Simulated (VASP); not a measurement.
# Rh (relaxed from the bcc structure, space group Im-3m): computed properties

Computed with PBEsol GGA, VASP's PBE PAW potentials (set 64) (plane waves; VASP).

```
Property                                                              Result
----------------------------------  ----------------------------------------
space group                                                      Im-3m (229)
cell                                a = b = c = 3.0236 Å, α = β = γ = 90.00°
volume per atom                                                13.82 Å³/atom
band gap (over mesh and band path)  none (metal, semimetal or under 0.01 eV)
band gap with spin-orbit coupling                            none (metallic)
density                                                          12.36 g/cm³
```

Rh is modelled in the cubic space group Im-3m (No. 229), the bcc (W type) structure, Pearson symbol cI2. Cell: a = b = c = 3.0236 Å, α = β = γ = 90.00°. Rh on 2a has 8 Rh at 2.619 Å and 6 Rh at 3.024 Å. (Neighbours: up to the widest gap in distance over summed covalent radii, below 1.35, at either atom.)
(The calculation used a cell of 1 atom; values per cell refer to that cell.)

The structure was generated: Rh was put into the bcc type (Im-3m), which need not be its known phase. It was relaxed first. Symmetry was kept, so distortions that lower it aren't found.
